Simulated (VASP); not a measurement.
# Can a plain input be trusted? NMR shieldings, 5 materials

Plain means here: defaults but for LCHIMAG. The error is the difference from a run with the tightest settings of the same material.

| Material | Functional | Tolerance | Isotropic shielding: error (ppm) | Span: error (ppm) | Worst error over its tolerance |
|---|---|---|---|---|---|
| C₂H₂S (molecule in box) | PBE | isotropic shielding within 1 ppm; span within 2 ppm | 7.5 | 4.9 | 7.5 |
| SiH₂Cl₂ (molecule in box) | LDA | isotropic shielding within 1 ppm; span within 2 ppm | 17.4 | 6.3 | 17 |
| BiCl₃ (molecule in box) | PBE | isotropic shielding within 10 ppm; span within 20 ppm | 60 | 154 | 7.7 |
| BBrCl₂ (molecule in box) | PBEsol | isotropic shielding within 3 ppm; span within 6 ppm | 9.1 | 11.1 | 3 |
| CBr₂F₂ (molecule in box) | PBE | isotropic shielding within 3 ppm; span within 6 ppm | 8.6 | 36.2 | 6 |

5 of the 5 plain inputs miss the tolerance; the largest miss is SiH₂Cl₂ (molecule in box), at 17 times it.

## A tuned input: SiH₂Cl₂ (molecule in box), NMR shieldings

LDA, GIPAW shieldings; PAW potentials Cl_GW, Si_GW, H_GW (LDA set).

INCAR:
```
SYSTEM = SiH2Cl2
GGA = CA ; PREC = Accurate
ENCUT = 550 ; EDIFF = 1E-6
LREAL = .FALSE. ; LASPH = .TRUE.
ALGO = Normal ; NELM = 120
LWAVE = .FALSE. ; LCHARG = .FALSE.
LCHIMAG = .TRUE. ; LNMR_SYM_RED = .TRUE.
NLSPLINE = .TRUE. ; ISMEAR = 0
SIGMA = 0.01
```

KPOINTS:
```
k-points
0
Gamma
  1 1 1
```

POSCAR:
```
SiH2Cl2
1.0
   10.4300000000      0.0000000000      0.0000000000
    0.0000000000     10.5600000000      0.0000000000
    0.0000000000      0.0000000000     10.9300000000
Cl Si H
2 1 2
Direct
    0.3833844660      0.4705776477      0.6341857292
    0.4060977967      0.6211647727      0.3658142708
    0.4958389281      0.5010416705      0.4843046642
    0.5164717143      0.3788352273      0.4218801482
    0.6166155340      0.5605397727      0.5247712662
```

Commands:
```
cat potpaw_LDA.64/Cl_GW/POTCAR potpaw_LDA.64/Si_GW/POTCAR potpaw_LDA.64/H_GW/POTCAR > POTCAR
mpirun -np 4 vasp_std > vasp.out
```

Wall time of the runs: LDA relaxation (5 atoms), 71 min; PBEsol relaxation (4 atoms), 1.7 h; PBE relaxation (3 runs, 4 to 5 atoms), 1.7 to 3.2 h each. They ran on 4 MPI ranks of various AMD EPYC and Intel Xeon processors. This isn't a like-for-like benchmark. The hosts were shared, so the times are rough.
